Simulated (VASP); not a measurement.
Level of theory: PBEsol GGA, VASP's PBE PAW potentials (set 64) (plane waves; VASP).

VASP ran on this input.

INCAR:
```
SYSTEM = CdSe(110) slab
PREC = Normal; ENCUT = 400; LREAL = F
LASPH = T
EDIFF = 1E-6; NELM = 100; NELMIN = 4
ALGO = Normal; LMAXMIX = 4
ISMEAR = 0; SIGMA = 0.05
GGA = PS
LWAVE = F; LCHARG = F; LORBIT = 11
LVHAR = T
DIPOL = 0.5 0.5 0.5
LDIPOL = T; IDIPOL = 3
```

File POSCAR:
```
CdSe(110) slab
1
    6.0931174012     0.0000000000     0.0000000000
    0.0000000000     4.3084846066     0.0000000000
    0.0000000000     0.0000000000    28.0323564674
Cd Se
6 6
Direct
  0.9432564888   0.0000000000   0.6731782893
  0.5186251920   0.5000000000   0.6206439424
  0.0143449583   0.0000000000   0.5358411783
  0.5143449583   0.5000000000   0.4641588217
  0.0186251920   0.0000000000   0.3793560576
  0.4432564888   0.5000000000   0.3268217107
  0.2670425941   0.0000000000   0.6132671378
  0.7447326427   0.5000000000   0.6999296167
  0.2619981241   0.0000000000   0.4591055305
  0.7619981241   0.5000000000   0.5408944695
  0.2447326427   0.0000000000   0.3000703833
  0.7670425941   0.5000000000   0.3867328622
```

File KPOINTS:
```
Regular mesh
0
Gamma
 4 5 1
```

POTCAR, in this order: Cd Se (PBE.64 set). Program: vasp_std. Read from the step before: WAVECAR.

The resulting files:

File OSZICAR:
```
       N       E                     dE             d eps       ncg     rms          rms(c)
DAV:   1    -0.359404921502E+02   -0.35940E+02   -0.12065E-05  1328   0.353E-02    0.597E-03
DAV:   2    -0.359404912098E+02    0.94044E-06   -0.23435E-06   896   0.170E-02    0.257E-03
DAV:   3    -0.359404908408E+02    0.36900E-06   -0.96790E-07   896   0.811E-03    0.117E-03
DAV:   4    -0.359404908818E+02   -0.40991E-07   -0.62205E-07   704   0.305E-03
   1 F= -.35940491E+02 E0= -.35940491E+02  d E =-.440791E-14
```

**OUTCAR**
```
------------------------ aborting loop because EDIFF is reached ----------------------------------------
  FORCE on cell =-STRESS in cart. coord.  units (eV):
  Direction    XX          YY          ZZ          XY          YZ          ZX
  --------------------------------------------------------------------------------------
  Total       -1.5716387     -2.1649883     -1.1431846      0.0000000      0.0000000      0.0000000
  in kB       -3.4216817     -4.7134883     -2.4888760      0.0000000      0.0000000      0.0000000
  external PRESSURE =      -3.5413487 kB  Pullay stress =       0.0000000 kB
  volume of cell :      735.91
      direct lattice vectors                 reciprocal lattice vectors
     6.093117401  0.000000000  0.000000000     0.164119602  0.000000000  0.000000000
     0.000000000  4.308484607  0.000000000     0.000000000  0.232100168  0.000000000
     0.000000000  0.000000000 28.032356467     0.000000000  0.000000000  0.035673062
 POSITION                                       TOTAL-FORCE (eV/Angst)
 -----------------------------------------------------------------------------------
      5.74737      0.00000     18.87077        -0.011791      0.000000     -0.005504
      3.16004      2.15424     17.39811        -0.009432      0.000000     -0.005950
      0.08741      0.00000     15.02089        -0.001275      0.000000     -0.013377
      3.13396      2.15424     13.01147        -0.001275      0.000000      0.013377
      0.11349      0.00000     10.63424        -0.009432      0.000000      0.005950
      2.70081      2.15424      9.16158        -0.011791      0.000000      0.005504
      1.62712      0.00000     17.19132        -0.000375      0.000000     -0.006846
      4.53774      2.15424     19.62068         0.020525      0.000000     -0.018474
      1.59639      0.00000     12.86981         0.002348      0.000000     -0.010385
      4.64294      2.15424     15.16255         0.002348      0.000000      0.010385
      1.49118      0.00000      8.41168         0.020525      0.000000      0.018474
      4.67368      2.15424     10.84103        -0.000375      0.000000      0.006846
 -----------------------------------------------------------------------------------
    total drift:                               -0.000367     -0.000000     -0.000012
  FREE ENERGIE OF THE ION-ELECTRON SYSTEM (eV)
  ---------------------------------------------------
  free  energy   TOTEN  =       -35.9404908818 eV

  energy  without entropy=      -35.9404908818  energy(sigma->0) =      -35.94049088

 total charge

# of ion       s       p       d       tot
------------------------------------------
    1        0.487   0.285   9.537  10.309
    2        0.449   0.313   9.544  10.307
    3        0.447   0.311   9.546  10.304
    4        0.447   0.311   9.546  10.304
    5        0.449   0.313   9.544  10.307
    6        0.487   0.285   9.537  10.309
    7        1.447   2.372   0.023   3.842
    8        1.463   2.327   0.021   3.811
    9        1.447   2.367   0.022   3.836
   10        1.447   2.367   0.022   3.836
   11        1.463   2.327   0.021   3.811
   12        1.447   2.372   0.023   3.842
--------------------------------------------------
tot         11.480  15.953  57.384  84.817
```
(Selected blocks of OUTCAR.)

**OUTCAR**
```
 val. band max:       -2.7018287660   @ k =   0.0000   0.0000   0.0000

 cond. band min:      -1.5996416204   @ k =   0.0000   0.0000   0.0000


 Fermi energy:        -2.4444790669

 k-point     1 :       0.0000    0.0000    0.0000
  band No.  band energies     occupation
      1     -15.2216      2.00000
      2     -15.1020      2.00000
      3     -14.8946      2.00000
      4     -14.7750      2.00000
      5     -14.5954      2.00000
      6     -14.5946      2.00000
      7     -10.6403      2.00000
      8     -10.6381      2.00000
      9     -10.5971      2.00000
     10     -10.5793      2.00000
     11     -10.5319      2.00000
     12     -10.5133      2.00000
     13     -10.4873      2.00000
     14     -10.4325      2.00000
     15     -10.4267      2.00000
     16     -10.4173      2.00000
     17     -10.4010      2.00000
     18     -10.3944      2.00000
     19     -10.3807      2.00000
     20     -10.3458      2.00000
     21     -10.3334      2.00000
     22     -10.3070      2.00000
     23     -10.2695      2.00000
     24     -10.2645      2.00000
     25     -10.2643      2.00000
     26     -10.2350      2.00000
     27     -10.2130      2.00000
     28     -10.2119      2.00000
     29     -10.2046      2.00000
     30     -10.2028      2.00000
     31     -10.1626      2.00000
     32     -10.1472      2.00000
     33     -10.1244      2.00000
     34     -10.0258      2.00000
     35      -9.8529      2.00000
     36      -9.8205      2.00000
     37      -6.7245      2.00000
     38      -6.5440      2.00000
     39      -5.9427      2.00000
     40      -5.7966      2.00000
     41      -5.2786      2.00000
     42      -4.8338      2.00000
     43      -4.8180      2.00000
     44      -4.4376      2.00000
     45      -4.4323      2.00000
     46      -4.1456      2.00000
     47      -3.9766      2.00000
     48      -3.6575      2.00000
     49      -3.5665      2.00000
     50      -3.1293      2.00000
     51      -2.9937      2.00000
...
```

The cell is a thin slab with vacuum, built from CdSe (zinc blende, whereas wurtzite is the usual form): (110) face.
